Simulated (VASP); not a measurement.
# H4C: convergence with the SCF threshold and precision settings

Aim: find what the SCF threshold and precision settings change for H4C, and what they cost. The series runs use r2SCAN. The SCF threshold tried: EDIFF = 0.01; EDIFF = 0.001; EDIFF = 1E-04; EDIFF = 1E-05; EDIFF = 1E-06; EDIFF = 1E-08. The precision settings tried: PREC = Low; PREC = Medium; PREC = Normal; PREC = Single; PREC = Accurate; LREAL = Auto; ADDGRID = .TRUE.; LASPH = .TRUE.. The start is a computed cell from the Materials Project.

Program: VASP 6.6.1. Level of theory: r2SCAN; plane waves and PAW (H, C). Results are calculated unless marked as measured.

## Step 1: The structure

Symmetry: I-43m, No. 217, cubic system. The conventional cell has a = 4.958 Å, b = 4.958 Å, c = 4.958 Å, α = 90.00°, β = 90.00°, γ = 90.00°. H has 1 C at 1.09 Å nearest. Nearest to C lie 4 H at 1.09 Å. Farther neighbours are not listed.

## Step 2: SCF threshold: EDIFF = 0.01

EDIFF stops the electronic loop; forces need it tighter than energies do. r2SCAN adds the kinetic-energy density, costs more than a GGA and is run with LASPH.

File INCAR:

```
SYSTEM = H4C
PREC = Accurate
ENCUT = 520
EDIFF = 0.01
NELM = 100
ISMEAR = -1
SIGMA = 0.05
LREAL = .FALSE.
ALGO = Normal
METAGGA = R2SCAN
LASPH = .TRUE.
NBANDS = 10
LORBIT = 11
LWAVE = .FALSE.
LCHARG = .FALSE.
KPAR = 4
ISIF = 2
```

File POSCAR:

```
H4C
1.0
   -2.4789246809      2.4789246809      2.4789246809
    2.4789246809     -2.4789246809      2.4789246809
    2.4789246809      2.4789246809     -2.4789246809
H C
4 1
Direct
    0.0000000000      0.0000000000      0.7463128700
    0.7463128700      0.0000000000      0.0000000000
    0.0000000000      0.7463128700      0.0000000000
    0.2536871300      0.2536871300      0.2536871300
    0.0000000000      0.0000000000      0.0000000000
```

File KPOINTS:

```
Automatic mesh
0
Gamma
6 6 6
0 0 0
```

PAW data sets: H and C (PBE family, release 64).

Command:

```console
mpirun -np 4 vasp_std
```

The program printed:

```text
[banner, memory and clock lines left out]
running    4 mpi-ranks, on    1 nodes
 distrk:  each k-point on    1 cores,    4 groups
 distr:  one band on    1 cores,    1 groups

 POSCAR found type information on POSCAR H C
 POSCAR found :  2 types and       5 ions
|                                                                             |
|               ----> ADVICE to this user running VASP <----                  |
|                                                                             |
|     You enforced a specific xc type in the INCAR file but a different       |
|     [... a line on the potential file left out ...]
|     I HOPE YOU KNOW WHAT YOU ARE DOING!                                     |
|                                                                             |

 LDA part: xc-table for (None), standard interpolation
 POSCAR, INCAR and KPOINTS ok, starting setup
 FFT: planning ... GRIDC
 FFT: planning ... GRID_SOFT
 FFT: planning ... GRID
 WAVECAR not read
 entering main loop
       N       E                     dE             d eps       ncg     rms          rms(c)
DAV:   1     0.412180044861E+01    0.41218E+01   -0.33582E+03   320   0.657E+02
DAV:   2    -0.271284861132E+02   -0.31250E+02   -0.30423E+02   380   0.106E+02
DAV:   3    -0.295439292612E+02   -0.24154E+01   -0.24125E+01   408   0.308E+01
DAV:   4    -0.295665655237E+02   -0.22636E-01   -0.22633E-01   438   0.338E+00
DAV:   5    -0.295666859821E+02   -0.12046E-03   -0.12046E-03   404   0.200E-01    0.831E+00
DAV:   6    -0.253328988035E+02    0.42338E+01   -0.66974E+00   346   0.127E+01    0.453E+00
DAV:   7    -0.250849030404E+02    0.24800E+00   -0.93708E-01   378   0.564E+00    0.228E+00
DAV:   8    -0.250224538107E+02    0.62449E-01   -0.55734E-02   362   0.169E+00    0.167E-01
DAV:   9    -0.250286722604E+02   -0.62184E-02   -0.34978E-03   336   0.476E-01
   1 F= -.25028672E+02 E0= -.25028672E+02  d E =-.410029E-10
```

It took 10 s on 4 MPI ranks of AMD EPYC 7R43, shared host; peak memory 0.57 GiB; 37 s of CPU time.

Lines that name or quote the potential files are left out of all logs, and their timing lines are given in words.

OUTCAR, selected parts (step 2):

```text
ion  position               nearest neighbor table
   1  0.000  0.000  0.746-   5 1.09
   2  0.746  0.000  0.000-   5 1.09
   3  0.000  0.746  0.000-   5 1.09
   4  0.254  0.254  0.254-   5 1.09
   5  0.000  0.000  0.000-   1 1.09   2 1.09   3 1.09   4 1.09

  LATTYP: Found a body centered cubic cell.
 ALAT       =     4.9578493618

 Subroutine GETGRP returns: Found 24 space group operations
 (whereof 24 operations were pure point group operations)

The static configuration has the point symmetry T_d .

 Found     16 irreducible k-points:

   k-points           NKPTS =     16   k-points in BZ     NKDIM =     16   number of bands    NBANDS=     10

   dimension x,y,z NGX =    32 NGY =   32 NGZ =   32
   dimension x,y,z NGXF=    64 NGYF=   64 NGZF=   64

   ENCUT  =  520.0 eV  38.22 Ry    6.18 a.u.   7.98  7.98  7.98*2*pi/ulx,y,z

   NELECT =       8.0000    total number of electrons

 k-points in reciprocal lattice and weights: Automatic mesh
   0.00000000  0.00000000  0.00000000       0.005
   0.16666667  0.00000000  0.00000000       0.056
   0.33333333  0.00000000  0.00000000       0.056
   0.50000000  0.00000000  0.00000000       0.028
   0.16666667  0.16666667  0.00000000       0.111
   0.33333333  0.16666667  0.00000000       0.222
   0.33333333  0.33333333  0.00000000       0.037
   0.16666667  0.16666667  0.16666667       0.037
   0.33333333  0.16666667  0.16666667       0.056
[...]
0.50000000  0.50000000  0.33333333       0.056
   0.50000000  0.50000000  0.50000000       0.005

 average (electrostatic) potential at core
       1 -41.8476       2 -41.8476       3 -41.8476       4 -41.8477       5 -58.0819

 E-fermi :  -6.2662

 k-point     1 :       0.0000    0.0000    0.0000
  band No.  band energies     occupation
      1     -16.1620      2.00000
      2      -7.4422      2.00000
      3      -7.4422      2.00000
      4      -7.4422      2.00000
      5       0.8420      0.00000
      6       5.9225      0.00000
      7       5.9228      0.00000
      8       5.9228      0.00000
      9       9.8834      0.00000
    ...

 k-point     2 :       0.1667    0.0000    0.0000
  band No.  band energies     occupation
      1     -16.1121      2.00000
      2      -7.6474      2.00000
      3      -7.5087      2.00000
      4      -7.4457      2.00000
      5       1.3065      0.00000
      6       5.4945      0.00000
      7       5.5983      0.00000
      8       6.4505      0.00000
      9       8.5942      0.00000
    ...

 k-point     3 :       0.3333    0.0000    0.0000
  band No.  band energies     occupation
      1     -16.0083      2.00000
      2      -8.0314      2.00000
      3      -7.6368      2.00000
      4      -7.4526      2.00000
      5       2.3305      0.00000
      6       4.7878      0.00000
      7       4.8771      0.00000
      8       7.8644      0.00000
      9       8.8015      0.00000
    ...

  Total       -0.0928560     -0.0928560     -0.0928560      0.0000000      0.0000000      0.0000000
  in kB       -2.4415769     -2.4415769     -2.4415769      0.0000000      0.0000000      0.0000000
  external PRESSURE =      -2.4415769 kB  Pullay stress =       0.0000000 kB

  energy-cutoff  :      520.00
  volume of cell :       60.93
      direct lattice vectors                 reciprocal lattice vectors
    -2.478924681  2.478924681  2.478924681     0.000000000  0.201700360  0.201700360
     2.478924681 -2.478924681  2.478924681     0.201700360  0.000000000  0.201700360
     2.478924681  2.478924681 -2.478924681     0.201700360  0.201700360  0.000000000

 POSITION                                       TOTAL-FORCE (eV/Angst)
 -----------------------------------------------------------------------------------
      1.85005      1.85005     -1.85005        -0.008784     -0.008784      0.008784
     -1.85005      1.85005      1.85005         0.008784     -0.008784     -0.008784
      1.85005     -1.85005      1.85005        -0.008784      0.008784     -0.008784
      0.62887      0.62887      0.62887         0.008784      0.008784      0.008784
      0.00000      0.00000      0.00000        -0.000000      0.000000     -0.000000
 -----------------------------------------------------------------------------------
    total drift:                                0.000000      0.000000     -0.000000

  FREE ENERGIE OF THE ION-ELECTRON SYSTEM (eV)
  ---------------------------------------------------
  free  energy   TOTEN  =       -25.0286722604 eV

  energy  without entropy=      -25.0286722603  energy(sigma->0) =      -25.02867226

 total charge
# of ion       s       p       d       tot
------------------------------------------
    1        0.646   0.046   0.000   0.693
    2        0.646   0.046   0.000   0.693
    3        0.646   0.046   0.000   0.693
    4        0.646   0.046   0.000   0.693
    5        0.857   1.811   0.000   2.668
--------------------------------------------------
tot          3.442   1.997   0.000   5.439

[... 3 further parts left out ...]
```

The gap is read on the k-mesh alone, so it is an upper bound where the band edges lie off the mesh. The PAW data sets were made with PBE, which is usual practice but a small mismatch for other functionals.

This step gave:

```
SCF cycles                     : 9
electrons                      : 8
bands                          : 10
irreducible k-points           : 16
symmetry operations            : 24
free energy (TOTEN)            : -25.03 eV
Fermi energy                   : -6.266 eV
pressure                       : -0.2442 GPa
metallic                       : no
valence top at k               : 0, 0, 0
conduction bottom at k         : 0, 0, 0
least direct gap at k          : 0, 0, 0
gap on the k-mesh              : 8.284 eV
least direct gap on the k-mesh : 8.284 eV
```

The series starts at -5.0057 eV an atom and -0.24 GPa, after 9 cycles in 10 s.

## Step 3: SCF threshold: EDIFF = 0.001

INCAR, as its differences from that of step 2:

```diff
@@ -3,3 +3,3 @@
 ENCUT = 520
-EDIFF = 0.01
+EDIFF = 0.001
 NELM = 100
```

POSCAR is that of step 2.

KPOINTS is that of step 2.

Command:

```console
mpirun -np 4 vasp_std
```

The program printed:

```text
[banner, memory and clock lines left out]
running    4 mpi-ranks, on    1 nodes
[...]
[... a notice as in an earlier step ...]

 LDA part: xc-table for (None), standard interpolation
 POSCAR, INCAR and KPOINTS ok, starting setup
[...]
entering main loop
       N       E                     dE             d eps       ncg     rms          rms(c)
[... 4 cycles as in an earlier step ...]
DAV:   5    -0.295666859824E+02   -0.12046E-03   -0.12046E-03   412   0.200E-01    0.831E+00
DAV:   6    -0.253329044283E+02    0.42338E+01   -0.66974E+00   346   0.127E+01    0.453E+00
DAV:   7    -0.250849022984E+02    0.24800E+00   -0.93698E-01   378   0.563E+00    0.228E+00
DAV:   8    -0.250224526663E+02    0.62450E-01   -0.55733E-02   362   0.169E+00    0.167E-01
DAV:   9    -0.250286725706E+02   -0.62199E-02   -0.34978E-03   336   0.476E-01    0.129E-01
DAV:  10    -0.250321073194E+02   -0.34347E-02   -0.27457E-03   344   0.447E-01    0.246E-02
DAV:  11    -0.250321224089E+02   -0.15090E-04   -0.64397E-05   400   0.569E-02
   1 F= -.25032122E+02 E0= -.25032122E+02  d E =-.821836E-10
```

Run time: 12 s. Hardware: 4 MPI ranks; peak memory 0.58 GiB.

OUTCAR, selected parts (step 3):

```text
  Total       -0.0898030     -0.0898030     -0.0898030      0.0000000     -0.0000000      0.0000000
  in kB       -2.3613006     -2.3613006     -2.3613006      0.0000000     -0.0000000      0.0000000
  external PRESSURE =      -2.3613006 kB  Pullay stress =       0.0000000 kB

 POSITION                                       TOTAL-FORCE (eV/Angst)
 -----------------------------------------------------------------------------------
      1.85005      1.85005     -1.85005        -0.014149     -0.014149      0.014149
     -1.85005      1.85005      1.85005         0.014149     -0.014149     -0.014149
      1.85005     -1.85005      1.85005        -0.014149      0.014149     -0.014149
      0.62887      0.62887      0.62887         0.014149      0.014149      0.014149
      0.00000      0.00000      0.00000         0.000000     -0.000000      0.000000
 -----------------------------------------------------------------------------------
    total drift:                               -0.000000     -0.000000     -0.000000

  FREE ENERGIE OF THE ION-ELECTRON SYSTEM (eV)
  ---------------------------------------------------
  free  energy   TOTEN  =       -25.0321224089 eV

  energy  without entropy=      -25.0321224088  energy(sigma->0) =      -25.03212241

[... 2 parts as in an earlier step ...]

[... 1 further part left out ...]
[key lines of the parts left out:]
E-fermi :  -6.2986
```

Against the run before the energy moves by -0.69 meV an atom and the pressure by +0.01 GPa, after 11 cycles in 12 s.

## Step 4: SCF threshold: EDIFF = 1E-04

INCAR, as its differences from that of step 3:

```diff
@@ -3,3 +3,3 @@
 ENCUT = 520
-EDIFF = 0.001
+EDIFF = 1E-04
 NELM = 100
```

POSCAR is that of step 3.

KPOINTS is that of step 3.

Command:

```console
mpirun -np 4 vasp_std
```

The program printed:

```text
[... set-up lines as in an earlier step ...]
 entering main loop
       N       E                     dE             d eps       ncg     rms          rms(c)
[... 10 cycles as in an earlier step ...]
DAV:  11    -0.250321224353E+02   -0.15116E-04   -0.64661E-05   424   0.569E-02
   1 F= -.25032122E+02 E0= -.25032122E+02  d E =-.821836E-10
```

Wall time 12 s (4 MPI ranks); peak memory 0.58 GiB; 47 s of CPU time.

From OUTCAR (step 4):

```text
  Total       -0.0896003     -0.0896003     -0.0896003      0.0000000     -0.0000000      0.0000000
  in kB       -2.3559704     -2.3559704     -2.3559704      0.0000000     -0.0000000      0.0000000
  external PRESSURE =      -2.3559704 kB  Pullay stress =       0.0000000 kB

 POSITION                                       TOTAL-FORCE (eV/Angst)
 -----------------------------------------------------------------------------------
      1.85005      1.85005     -1.85005        -0.014129     -0.014129      0.014129
     -1.85005      1.85005      1.85005         0.014129     -0.014129     -0.014129
      1.85005     -1.85005      1.85005        -0.014129      0.014129     -0.014129
      0.62887      0.62887      0.62887         0.014129      0.014129      0.014129
      0.00000      0.00000      0.00000        -0.000000      0.000000      0.000000
 -----------------------------------------------------------------------------------
    total drift:                               -0.000000     -0.000000     -0.000000

  FREE ENERGIE OF THE ION-ELECTRON SYSTEM (eV)
  ---------------------------------------------------
  free  energy   TOTEN  =       -25.0321224353 eV

  energy  without entropy=      -25.0321224352  energy(sigma->0) =      -25.03212244

[... 2 parts as in an earlier step ...]

[... 1 further part left out ...]
[key lines of the parts left out:]
E-fermi :  -6.2986
```

Against the run before the energy stays within 0.01 meV an atom and the pressure within 0.01 GPa, after 11 cycles in 12 s.

## Step 5: SCF threshold: EDIFF = 1E-05

INCAR, as its differences from that of step 4:

```diff
@@ -3,3 +3,3 @@
 ENCUT = 520
-EDIFF = 1E-04
+EDIFF = 1E-05
 NELM = 100
```

POSCAR is that of step 4.

KPOINTS is that of step 4.

Command:

```console
mpirun -np 4 vasp_std
```

The program printed:

```text
[... set-up lines as in an earlier step ...]
 entering main loop
       N       E                     dE             d eps       ncg     rms          rms(c)
[... 10 cycles as in an earlier step ...]
DAV:  11    -0.250321224353E+02   -0.15116E-04   -0.64661E-05   424   0.569E-02    0.137E-02
DAV:  12    -0.250321345075E+02   -0.12072E-04   -0.14465E-05   342   0.320E-02    0.238E-03
DAV:  13    -0.250321347630E+02   -0.25551E-06   -0.39389E-07   344   0.559E-03
   1 F= -.25032135E+02 E0= -.25032135E+02  d E =-.764989E-10
```

Run time: 14 s. Hardware: 4 MPI ranks; peak memory 0.6 GiB.

OUTCAR, selected parts (step 5):

```text
  Total       -0.0933114     -0.0933114     -0.0933114      0.0000000      0.0000000      0.0000000
  in kB       -2.4535528     -2.4535528     -2.4535528      0.0000000      0.0000000      0.0000000
  external PRESSURE =      -2.4535528 kB  Pullay stress =       0.0000000 kB

 POSITION                                       TOTAL-FORCE (eV/Angst)
 -----------------------------------------------------------------------------------
      1.85005      1.85005     -1.85005        -0.015335     -0.015335      0.015335
     -1.85005      1.85005      1.85005         0.015335     -0.015335     -0.015335
      1.85005     -1.85005      1.85005        -0.015335      0.015335     -0.015335
      0.62887      0.62887      0.62887         0.015335      0.015335      0.015335
      0.00000      0.00000      0.00000         0.000000      0.000000     -0.000000
 -----------------------------------------------------------------------------------
    total drift:                               -0.000000     -0.000000     -0.000000

  FREE ENERGIE OF THE ION-ELECTRON SYSTEM (eV)
  ---------------------------------------------------
  free  energy   TOTEN  =       -25.0321347630 eV

  energy  without entropy=      -25.0321347629  energy(sigma->0) =      -25.03213476

[... 2 parts as in an earlier step ...]

[... 1 further part left out ...]
[key lines of the parts left out:]
E-fermi :  -6.2952
```

Against the run before the energy stays within 0.01 meV an atom; the pressure moves by -0.01 GPa, after 13 cycles in 14 s.

## Step 6: SCF threshold: EDIFF = 1E-06

INCAR, as its differences from that of step 5:

```diff
@@ -3,3 +3,3 @@
 ENCUT = 520
-EDIFF = 1E-05
+EDIFF = 1E-06
 NELM = 100
```

POSCAR is that of step 5.

KPOINTS is that of step 5.

Command:

```console
mpirun -np 4 vasp_std
```

The program printed:

```text
[... set-up lines as in an earlier step ...]
 entering main loop
       N       E                     dE             d eps       ncg     rms          rms(c)
[... 12 cycles as in an earlier step ...]
DAV:  13    -0.250321347636E+02   -0.25607E-06   -0.39950E-07   404   0.559E-03
   1 F= -.25032135E+02 E0= -.25032135E+02  d E =-.764989E-10
```

The job ended after 15 s (4 MPI ranks; peak memory 0.6 GiB).

From OUTCAR (step 6):

```text
  Total       -0.0933497     -0.0933497     -0.0933497      0.0000000      0.0000000      0.0000000
  in kB       -2.4545599     -2.4545599     -2.4545599      0.0000000      0.0000000      0.0000000
  external PRESSURE =      -2.4545599 kB  Pullay stress =       0.0000000 kB

 POSITION                                       TOTAL-FORCE (eV/Angst)
 -----------------------------------------------------------------------------------
      1.85005      1.85005     -1.85005        -0.015337     -0.015337      0.015337
     -1.85005      1.85005      1.85005         0.015337     -0.015337     -0.015337
      1.85005     -1.85005      1.85005        -0.015337      0.015337     -0.015337
      0.62887      0.62887      0.62887         0.015337      0.015337      0.015337
      0.00000      0.00000      0.00000        -0.000000      0.000000      0.000000
 -----------------------------------------------------------------------------------
    total drift:                               -0.000000     -0.000000     -0.000000

  FREE ENERGIE OF THE ION-ELECTRON SYSTEM (eV)
  ---------------------------------------------------
  free  energy   TOTEN  =       -25.0321347636 eV

  energy  without entropy=      -25.0321347635  energy(sigma->0) =      -25.03213476

[... 2 parts as in an earlier step ...]

[... 1 further part left out ...]
[key lines of the parts left out:]
E-fermi :  -6.2952
```

Against the run before the energy stays within 0.01 meV an atom and the pressure within 0.01 GPa, after 13 cycles in 15 s.

[end of part 1 of 3]

[Lines on the potential files, build, host, timing and source positions are cut from VASP's logs without a mark.]

[Logs are printed without paths, hosts, clocks, repeated set-up lines and the standing remarks that a program may print on its own settings, such as how far it seeks lower states.]

[Hosts, paths, dates, database ids (printed as entryN), source tags and the programs' standing remarks are cut or masked in the printed files.]

[A measured line is paired with the nearest computed mode of its activity, which favours agreement.]

[In band tables of VASP the shares of atoms and orbitals are scaled to a sum of 1 inside the atoms' spheres.]
